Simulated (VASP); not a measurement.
# NaSc3 (Pm-3m) in VASP: further runs, part 2 of 2

VASP 6.6.1.

### Step 4. Relaxation of cell and atoms, PBEsol

This run uses another cell than the first one, of 28.13 Å³/atom.

Input file INCAR:

```
SYSTEM = NaSc3
ALGO = Normal
EDIFF = 1E-6
EDIFFG = -0.01
ENCUT = 600
GGA = PS
IBRION = 2
ISIF = 3
ISMEAR = 1
LASPH = .True.
LCHARG = .False.
LREAL = .False.
LWAVE = .False.
NELM = 80
NSW = 80
PREC = Accurate
SIGMA = 0.05
```

Input file KPOINTS:

```
k-points
0
Gamma
  5 5 5
  0 0 0
```

Input file POSCAR:

```
NaSc3
1.0
    4.8275000000      0.0000000000      0.0000000000
    0.0000000000      4.8275000000      0.0000000000
    0.0000000000      0.0000000000      4.8275000000
Sc Na
3 1
Direct
    0.0000000000      0.0000000000      0.0000000000
    0.0000000000      0.5000000000      0.5000000000
    0.5000000000      0.0000000000      0.5000000000
    0.5000000000      0.5000000000      0.0000000000
```

Potentials or basis: VASP PAW PBE potentials, release 64 (Sc_sv, Na_pv).

The run is started by

```sh
$ cat potpaw_PBE.64/Sc_sv/POTCAR potpaw_PBE.64/Na_pv/POTCAR > POTCAR
$ mpirun -np 1 vasp_std > vasp.out
```

OUTCAR:

```text
SYSTEM = NaSc3
   EDIFF = 1E-6
   EDIFFG = -0.01
   ENCUT = 600
   GGA = PS
   IBRION = 2
   ISIF = 3
   ISMEAR = 1
   LASPH = .True.
   LREAL = .False.
   NELM = 80
   NSW = 80
   PREC = Accurate

 ion  position               nearest neighbor table
   1  0.000  0.000  0.000-   2 3.41   3 3.41   2 3.41   3 3.41   2 3.41   2 3.41   3 3.41   3 3.41

   2  0.000  0.500  0.500-   1 3.41   3 3.41   1 3.41   1 3.41   3 3.41   1 3.41   3 3.41   3 3.41

   3  0.500  0.000  0.500-   1 3.41   2 3.41   1 3.41   2 3.41   1 3.41   2 3.41   1 3.41   2 3.41

   4  0.500  0.500  0.000-

  LATTYP: Found a simple cubic cell.
 ALAT       =     4.8275000000

  Lattice vectors:

 A1 = (   4.8275000000,   0.0000000000,   0.0000000000)
 A2 = (   0.0000000000,   4.8275000000,   0.0000000000)
 A3 = (   0.0000000000,   0.0000000000,   4.8275000000)

Analysis of symmetry for initial positions (statically):
=====================================================================
 Subroutine PRICEL returns:
 Original cell was already a primitive cell.

 Routine SETGRP: Setting up the symmetry group for a
 simple cubic supercell.

[... 145 lines left out ...]
 maximum number of plane-waves:      3791
 NGX is ok and might be reduce to    40
   NGX = 19   NGY = 19   NGZ = 19

--------------------------------------- Ionic step        1  -------------------------------------------

 number of electron      40.0000010 magnetization

 Free energy of the ion-electron system (eV)
  ---------------------------------------------------
  ext. energy  EPLUGINS =         0.00000000
  ---------------------------------------------------
  free energy    TOTEN  =       -19.34092214 eV

  energy without entropy =      -19.34077495  energy(sigma->0) =      -19.34087307

------------------------ aborting loop because EDIFF is reached ----------------------------------------

  FORCE on cell =-STRESS in cart. coord.  units (eV):
  Direction    XX          YY          ZZ          XY          YZ          ZX
  --------------------------------------------------------------------------------------
  -------------------------------------------------------------------------------------
  Total       -2.5701722     -2.5701722     -2.5701722      0.0000000      0.0000000      0.0000000
  in kB      -36.6020955    -36.6020955    -36.6020955      0.0000000      0.0000000      0.0000000
  external PRESSURE =     -36.6020955 kB  Pullay stress =       0.0000000 kB
[... 63 lines left out ...]
--------------------------------------- Ionic step        3  -------------------------------------------

 number of electron      39.9999988 magnetization

 Free energy of the ion-electron system (eV)
  ---------------------------------------------------
  ext. energy  EPLUGINS =         0.00000000
  ---------------------------------------------------
  free energy    TOTEN  =       -19.48703072 eV

  energy without entropy =      -19.48974300  energy(sigma->0) =      -19.48793481

 E-fermi :   3.0598     XC(G=0):  -9.3830

 val. band max:        3.0390105056   @ k =   0.4000   0.4000   0.4000
 cond. band min:       3.0779869999   @ k =   0.4000   0.0000   0.0000
 fundamental gap:      0.0389764942
 Fermi energy:         3.0597732108

 k-point     1 :       0.0000    0.0000    0.0000
  band No.  band energies     occupation
      1     -46.5670      2.00000
      2     -46.5129      2.00000
      3     -46.5129      2.00000
      4     -25.3804      2.00000
      5     -25.3804      2.00000
      6     -25.3804      2.00000
[... 290 lines left out ...]
  FREE ENERGIE OF THE ION-ELECTRON SYSTEM (eV)
  ---------------------------------------------------
  free  energy   TOTEN  =       -19.4870307185 eV

  energy  without entropy=      -19.4897430012  energy(sigma->0) =      -19.48793481

 reached required accuracy - stopping structural energy minimisation
```

CONTCAR:

```text
NaSc3
   1.00000000000000
     4.6532827644815749    0.0000000000000000    0.0000000000000000
     0.0000000000000000    4.6532827644815749    0.0000000000000000
    -0.0000000000000000    0.0000000000000000    4.6532827644815749
  Sc              Na
     3     1
Direct
     0.0000000000000000    0.0000000000000000    0.0000000000000000
     0.0000000000000000    0.5000000000000000    0.5000000000000000
     0.5000000000000000    0.0000000000000000    0.5000000000000000
     0.5000000000000000    0.5000000000000000    0.0000000000000000

  0.00000000E+00  0.00000000E+00  0.00000000E+00
  0.00000000E+00  0.00000000E+00  0.00000000E+00
  0.00000000E+00  0.00000000E+00  0.00000000E+00
  0.00000000E+00  0.00000000E+00  0.00000000E+00
```

Wall time 36 s (1 thread of Intel Xeon 6975P-C (Granite Rapids), shared host); peak memory 0.25 GiB.

What came out:

| Property | Result |
| --- | --- |
| Free energy | -19.4870 eV |
| Relaxed volume | 25.19 Å³/atom |
| Relaxed cell | a = 4.653 Å, b = 4.653 Å, c = 4.653 Å, α = 90.00°, β = 90.00°, γ = 90.00° |
| Space group after relaxing (to 0.1 Å) | Pm-3m (No. 221) |
| Energy gained by relaxing | 36.5 meV/atom |
| Ionic steps | 3 |
| Pressure after relaxing | 0.0 GPa |
| Band gap on the k mesh | zero (bands 20 and 21 overlap by 0.33 eV) |

The path:
| step | energy change (eV) | largest force (eV/Å) | pressure (GPa) | volume (Å³) |
| --- | --- | --- | --- | --- |
| 1 | 0.0000 | 0.0000 | -3.66 | 112.50 |
| 2 | -0.1427 | 0.0000 | -0.64 | 102.36 |
| 3 | -0.1461 | 0.0000 | -0.05 | 100.76 |

Final structure:
```xyz
4
Lattice="4.6533 0.0000 0.0000 0.0000 4.6533 0.0000 0.0000 0.0000 4.6533" Properties=species:S:1:pos:R:3 pbc="T T T"
Sc    0.0000    0.0000    0.0000
Sc    0.0000    2.3266    2.3266
Sc    2.3266    0.0000    2.3266
Na    2.3266    2.3266    0.0000
```

Levels at points of the mesh, in eV from the Fermi level:
| k point | band 16 | band 17 | band 18 | band 19 | band 20 | band 21 | band 22 | band 23 | band 24 |
| --- | --- | --- | --- | --- | --- | --- | --- | --- | --- |
| (0.00, 0.00, 0.00) | -5.00 | -1.53 | -0.82 | -0.82 | -0.27 | -0.27 | -0.27 | 1.88 | 1.88 |

Caveat: the PAW data sets were made with another functional, which shifts forces and pressure a little.

### Step 5. Summary

```csv
task,cell,k mesh,cutoff (eV),gap on the mesh (eV),pressure (GPa)
single point,"a = 4.650 Å, 4 atoms",5 × 5 × 5,520,none,0.0
single point,"a = 4.642 Å, 4 atoms",6 × 6 × 6,520,none,0.0
relaxation of cell and atoms,"relaxed from a = 4.827 Å, 4 atoms",5 × 5 × 5,600,none,0.0
```

Alike in all rows: level PBEsol; potentials or basis VASP PAW PBE potentials, release 64 (Sc_sv, Na_pv); no spin polarisation; smearing methfessel-paxton 0.05 eV.

Caveats: the PAW data sets were made with another functional, which shifts forces and pressure a little.

Total energies depend on the potentials used, so only differences within one code and one set of settings carry meaning.

The gap in the log of VASP goes by the Fermi energy; the results here count the filled bands.